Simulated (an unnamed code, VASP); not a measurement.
# In2Se: VASP beside the unnamed code, part 2 of 2

Aim: how closely do two programs agree when they are given the same cell, functional and k mesh? The cell is generated by rule, not measured, and may not be a known phase. The cell is taken from a series of runs on this material, whose earlier steps may have relaxed, scaled, displaced or heated it; both programs get it as it stands.

VASP 6.6.1 and the unnamed code.

So far. Step 5 (unnamed code: single point, PBEsol, pair 2): The run ends at a pressure of 0.02 GPa, with forces up to 0.27 eV/Å.

## (6) VASP: single point, PBEsol, pair 2

Level of this step: PBEsol; plane waves and PAW (Se, In_d); invented cell (VASP).

The same cell, functional, mesh and smearing now go to VASP, with its own data sets.

Contents of INCAR:

```
SYSTEM = In2Se
PREC = Accurate
ENCUT = 500
EDIFF = 1E-06
NELM = 120
ISMEAR = 1
SIGMA = 0.2
LREAL = .FALSE.
ALGO = Normal
GGA = PS
NBANDS = 39
LORBIT = 11
LWAVE = .FALSE.
LCHARG = .FALSE.
ISIF = 2
LASPH = .TRUE.
GGA_COMPAT = .FALSE.
KPAR = 2
```

Contents of POSCAR:

```
In2Se
1.0
    6.6284302234      0.0000000000      0.0000000000
    0.0000000000      6.6284302234      0.0000000000
    0.0000000000      0.0000000000      6.6284302234
Se In
2 4
Direct
    0.9914657708      0.0000000000      0.9914657708
    0.4914657708      0.5000000000      0.4914657708
    0.2525264084      0.2491830350      0.2525264084
    0.7533433734      0.7500000000      0.2533433734
    0.7525264084      0.2508169650      0.7525264084
    0.2533433734      0.7500000000      0.7533433734
```

Contents of KPOINTS:

```
Automatic mesh
0
Gamma
6 6 6
0 0 0
```

The projector-augmented-wave data sets are Se and In_d (PBE family, release 64).

Command:

```console
> mpirun -np 2 vasp_std
```

Numbers of over 12 decimals in the logs are rounded to 6 here.

Output:

```text
[banner, memory and clock lines left out]
running    2 mpi-ranks, on    1 nodes
[...]
[... a notice as in an earlier step ...]

 LDA part: xc-table for (Slater+PW92), standard interpolation
 POSCAR, INCAR and KPOINTS ok, starting setup
[...]
entering main loop
       N       E                     dE             d eps       ncg     rms          rms(c)
DAV:   1     0.562291420569E+03    0.56229E+03   -0.27671E+04  4056   0.160E+03
DAV:   2     0.511848723575E+02   -0.51111E+03   -0.49828E+03  4126   0.411E+02
DAV:   3    -0.146291368838E+02   -0.65814E+02   -0.62358E+02  5201   0.165E+02
DAV:   4    -0.184765311562E+02   -0.38474E+01   -0.38112E+01  4528   0.429E+01
[...]
DAV:  13    -0.167618687414E+02   -0.11115E-03   -0.10482E-03  4764   0.121E-01    0.302E-02
DAV:  14    -0.167618694954E+02   -0.75401E-06   -0.48281E-05  6249   0.315E-02    0.279E-02
DAV:  15    -0.167618692615E+02    0.23386E-06   -0.26615E-06  3998   0.618E-03
   1 F= -.16761869E+02 E0= -.16771194E+02  d E =0.279745E-01
```

OUTCAR, selected parts (step 6):

```text
  Total        0.0771463      0.0342479      0.0771463      0.0000000      0.0000000      0.1350844
  in kB        0.4244177      0.1884138      0.4244177      0.0000000      0.0000000      0.7431625
  external PRESSURE =       0.3457497 kB  Pullay stress =       0.0000000 kB

 POSITION                                       TOTAL-FORCE (eV/Angst)
 -----------------------------------------------------------------------------------
      6.57186      0.00000      6.57186        -0.182969     -0.032611     -0.182969
      3.25765      3.31422      3.25765        -0.182969      0.032611     -0.182969
      1.67385      1.65169      1.67385         0.075557     -0.044859      0.075557
      4.99348      4.97132      1.67927         0.107412      0.000000      0.107412
      4.98807      1.66252      4.98807         0.075557      0.044859      0.075557
      1.67927      4.97132      4.99348         0.107412      0.000000      0.107412
 -----------------------------------------------------------------------------------
    total drift:                                0.001136      0.000000      0.001143

  FREE ENERGIE OF THE ION-ELECTRON SYSTEM (eV)
  ---------------------------------------------------
  free  energy   TOTEN  =       -16.7618692615 eV

  energy  without entropy=      -16.7898437819  energy(sigma->0) =      -16.77119410

[... 2 parts as in an earlier step ...]

[... 1 further part left out ...]
[key lines of the parts left out:]
E-fermi :   1.4837
```

The run ends at a pressure of 0.03 GPa, with forces up to 0.26 eV/Å.

## (7) Differences

What differs besides the data sets and the points named for the pairs above, as far as they apply: the data sets hold 84 valence electrons in the unnamed code (on its default PAW (the set named soft_2) files) and 64 in VASP. Total energies have different zeros and are not compared.

The two programs side by side:

| quantity | unnamed code | VASP | difference |
| --- | --- | --- | --- |
| pressure (GPa) | 0.02 | 0.03 | -0.01 |

Forces (eV/Å; atoms numbered as in POSCAR):

```csv
atom,"unnamed code x, y, z","VASP x, y, z"
Se1,"-0.187, -0.033, -0.187","-0.183, -0.033, -0.183"
Se2,"-0.187, 0.033, -0.187","-0.183, 0.033, -0.183"
In3,"0.079, -0.043, 0.079","0.076, -0.045, 0.076"
In4,"0.108, 0.000, 0.108","0.107, 0.000, 0.107"
In5,"0.079, 0.043, 0.079","0.076, 0.045, 0.076"
In6,"0.108, 0.000, 0.108","0.107, 0.000, 0.107"
```

The forces differ by 2.3 meV/Å r.m.s., which is 2.2 % of the r.m.s. force of 0.108 eV/Å (both taken over all components).

## (8) VASP: single point, PBEsol, pair 3

A single point takes one fixed geometry, so differences don't come from the geometry; what else differs is listed under the comparison.

INCAR is that of step 6.

Contents of POSCAR:

```
In2Se
1.0
    6.6284302234      0.0000000000      0.0000000000
    0.0000000000      6.6284302234      0.0000000000
    0.0000000000      0.0000000000      6.6284302234
Se In
2 4
Direct
    0.9658630834      0.0000000000      0.9658630834
    0.4658630834      0.5000000000      0.4658630834
    0.2601056336      0.2467321399      0.2601056336
    0.7633734937      0.7500000000      0.2633734937
    0.7601056336      0.2532678601      0.7601056336
    0.2633734937      0.7500000000      0.7633734937
```

KPOINTS is that of step 6.

Command:

```console
> mpirun -np 2 vasp_std
```

Output:

```text
[... set-up lines as in an earlier step ...]
 entering main loop
       N       E                     dE             d eps       ncg     rms          rms(c)
DAV:   1     0.563856478303E+03    0.56386E+03   -0.27561E+04  4056   0.160E+03
DAV:   2     0.516105002261E+02   -0.51225E+03   -0.49979E+03  4119   0.411E+02
DAV:   3    -0.147379331266E+02   -0.66348E+02   -0.62962E+02  5187   0.166E+02
DAV:   4    -0.185366423534E+02   -0.37987E+01   -0.37641E+01  4518   0.429E+01
[...]
DAV:  13    -0.169371946625E+02    0.16962E-03   -0.48676E-04  5014   0.161E-01    0.175E-02
DAV:  14    -0.169372080372E+02   -0.13375E-04   -0.13595E-04  5670   0.411E-02    0.177E-02
DAV:  15    -0.169372083046E+02   -0.26741E-06   -0.49338E-06  4143   0.105E-02
   1 F= -.16937208E+02 E0= -.16945216E+02  d E =0.240225E-01
```

Parts of OUTCAR (step 8):

```text
  Total        0.7211687      0.8765302      0.7211687      0.0000000      0.0000000      1.5499715
  in kB        3.9674861      4.8222019      3.9674861      0.0000000      0.0000000      8.5271170
  external PRESSURE =       4.2523914 kB  Pullay stress =       0.0000000 kB

 POSITION                                       TOTAL-FORCE (eV/Angst)
 -----------------------------------------------------------------------------------
      6.40216      0.00000      6.40216        -0.026500     -0.546761     -0.026500
      3.08794      3.31422      3.08794        -0.026500      0.546761     -0.026500
      1.72409      1.63545      1.72409        -0.152212     -0.566773     -0.152212
      5.05997      4.97132      1.74575         0.178711      0.000000      0.178711
      5.03831      1.67877      5.03831        -0.152212      0.566773     -0.152212
      1.74575      4.97132      5.05997         0.178711      0.000000      0.178711
 -----------------------------------------------------------------------------------
    total drift:                                0.000705     -0.000000      0.000709

  FREE ENERGIE OF THE ION-ELECTRON SYSTEM (eV)
  ---------------------------------------------------
  free  energy   TOTEN  =       -16.9372083046 eV

  energy  without entropy=      -16.9612307922  energy(sigma->0) =      -16.94521580

[... 2 parts as in an earlier step ...]

[... 1 further part left out ...]
[key lines of the parts left out:]
E-fermi :   1.4723
```

The run ends at a pressure of 0.43 GPa, with forces up to 0.61 eV/Å.

## (9) the unnamed code: single point, PBEsol, pair 3

The same cell, functional, mesh and smearing now go to the unnamed code, which takes its cutoff from its data sets.

The cell is taken from a series of runs on this material, whose earlier steps may have relaxed, scaled, displaced or heated it; both programs get it as it stands.

Contents of input.yaml:

```yaml
crystal:
  lattice:
    - [6.6284302234, 0.0, 0.0]
    - [0.0, 6.6284302234, 0.0]
    - [0.0, 0.0, 6.6284302234]
  atoms:
    - { symbol: Se, position: [-0.0341369166, 0.0, -0.0341369166] }
    - { symbol: Se, position: [0.4658630834, 0.5, 0.4658630834] }
    - { symbol: In, position: [0.2601056336, 0.2467321399, 0.2601056336] }
    - { symbol: In, position: [0.7633734937, 0.75, 0.2633734937] }
    - { symbol: In, position: [0.7601056336, 0.2532678601, 0.7601056336] }
    - { symbol: In, position: [0.2633734937, 0.75, 0.7633734937] }
kpoints:
  mp_grid: { grid: [6, 6, 6] }
hamiltonian:
  xc: pbesol
scf:
  occupations: { method: methfessel_paxton, width: 0.2 }
output:
  forces: true
  stress: true
  eigenvalues: true
```

Command:

```console
> dft run input.yaml --threads 8 --pin off --max-ram 14336MiB --backend cpu --events-out ev --progress --plain --runs-dir out
```

Output:

```text
[...]
Crystal: 6 atoms, lattice volume = 291.227 Å³
Basis set: ecut = 420 eV, 5695 PW (Γ), exchange–correlation on 90×90×90 points (8 copies of the dense FFT grid, shifted against one another)
Bands: 51, of which v1, the nominal top of the filled ones, is band 42 counted from 1 (41 counted from 0)
Symmetry: 4 space group operations
[...]
k-points: 52 of 216 (time reversal used)
[...]
k-point 0: bands = [... 38 lower, 0.6899, 2.4051, 2.6987, 3.2699, 3.5645, 3.8674, 5.2798, 5.2884, ... 5 higher]
  k-point 1: bands = [... 38 lower, 0.8583, 2.4553, 2.7643, 3.1771, 3.4900, 3.8463, 4.9578, 5.3109, ... 5 higher]
  k-point 2: bands = [... 38 lower, 1.3518, 2.3794, 2.8360, 3.0170, 3.5445, 3.9828, 4.3614, 5.1763, ... 5 higher]
  k-point 51: bands = [... 38 lower, 0.4518, 3.0040, 3.0109, 3.0332, 3.8400, 3.9594, 4.0287, 5.6930, ... 5 higher]
[key lines of the parts left out:]
SCF converged after 8 iterations
Free energy (F): -32947.335566 eV
Fermi energy:    3.243958 eV
P = ⅓ Tr σ = 0.4155 GPa (4.155 kbar)
```

Elapsed: 6.7 s, on 8 threads of Arm Neoverse V2, shared host; peak memory 1.1 GiB.

The run ends at a pressure of 0.42 GPa, with forces up to 0.59 eV/Å.

## (10) Side by side

What differs besides the data sets and the points named for the pairs above, as far as they apply: the data sets hold 84 valence electrons in the unnamed code (on its default PAW (the set named soft_2) files) and 64 in VASP. Total energies have different zeros and are not compared.

Compared:

```csv
quantity,unnamed code,VASP,difference
pressure (GPa),0.42,0.43,-0.01
```

Forces (eV/Å; atoms numbered as in POSCAR):

| atom | unnamed code x, y, z | VASP x, y, z |
| --- | --- | --- |
| Se1 | -0.034, -0.543, -0.034 | -0.026, -0.547, -0.026 |
| Se2 | -0.034, 0.543, -0.034 | -0.026, 0.547, -0.026 |
| In3 | -0.144, -0.559, -0.144 | -0.152, -0.567, -0.152 |
| In4 | 0.178, 0.000, 0.178 | 0.179, 0.000, 0.179 |
| In5 | -0.144, 0.559, -0.144 | -0.152, 0.567, -0.152 |
| In6 | 0.178, 0.000, 0.178 | 0.179, 0.000, 0.179 |

The forces differ by 5.9 meV/Å r.m.s., which is 2.1 % of the r.m.s. force of 0.285 eV/Å (both taken over all components). Our record labels this cell a metal in the unnamed code alone; each run is judged by its own test, so with a small gap or wide smearing the label says little about the levels.

## (11) Other set-ups

Further runs change the set-up of one program: the unnamed code's method, potentials or start, or VASP's data sets, cutoff or form of LDA. The table gives the unnamed code less VASP for each quantity, since a change that brings one quantity closer may part another.

| run | r.m.s. force difference (meV/Å) | pressure (GPa) |
| --- | --- | --- |
| as above | 5.9 | -0.0097 |
| VASP with the data sets Se and In_sv_GW and a cutoff of 600 eV | 4.7 | 0.24 |

## (12) Results

```yaml
r_m_s_force_difference_single_point_pbesol_pair_1: 1.3 meV/Å
r_m_s_force_difference_single_point_pbesol_pair_2: 2.3 meV/Å
r_m_s_force_difference_single_point_pbesol_pair_3: 2.1 % of the r.m.s. force
```

In words: The r.m.s. force difference is 2.1 % of the r.m.s. force (single point, PBEsol, pair 3), within the 3 % picked in this series as the mark of a large difference. The data sets hold unlike numbers of valence electrons (84 in the unnamed code and 64 in VASP), so part of the differences may come from the potentials. Single point, PBEsol, pair 3, VASP with the data sets Se and In_sv_GW and a cutoff of 600 eV: the difference in pressure goes from -0.0097 to 0.24 GPa. 4 further pairs of this series are not shown here. Such differences can come from data sets, numerical settings and the points named under the comparisons, not from the functional's error against experiment.

[Lines on the potential files, build, host, timing and source positions are cut from VASP's logs without a mark.]

[Logs are printed without paths, hosts, clocks, repeated set-up lines and the standing remarks that a program may print on its own settings, such as how far it seeks lower states.]

[Hosts, paths, dates, database ids (printed as entryN), source tags and the programs' standing remarks are cut or masked in the printed files.]

[VASP runs that did not converge can be left out without a line of their own.]
